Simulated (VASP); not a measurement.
## SrZn2As2 (space group P-3m1): computed properties

Computed with r2SCAN meta-GGA, VASP's PBE PAW potentials (set 64) (plane waves; VASP 6.6.1).

```yaml
space_group: P-3m1 (164)
cell: a = b = 4.2121 Å, c = 7.2694 Å, α = β = 90.00°, γ = 120.00°
volume_per_atom: 22.34 Å³/atom
band gap (over mesh and band path): 0.72 eV
smallest direct gap (over mesh and band path): 0.72 eV
band_edge_character: indirect, Γ to Γ-A at 0.20
density: 5.47 g/cm³
```

```
SrZn2As2
1.0
    4.21205     0.00000     0.00000
   -2.10603     3.64774     0.00000
    0.00000     0.00000     7.26943
Sr Zn As
1 2 2
Cartesian
  0.00000   0.00000   0.00000
  2.10603   1.21591   2.69943
  0.00000   2.43183   4.57000
  2.10603   1.21591   5.29170
  0.00000   2.43183   1.97773
```

The path is coarsely sampled, so an indirect gap can come out somewhat too large.

The structure comes from a computed database's SrZn2As2 entry (P-3m1); how it stands against other phases isn't given here. It was relaxed first. Symmetry was kept, so distortions that lower it aren't found.
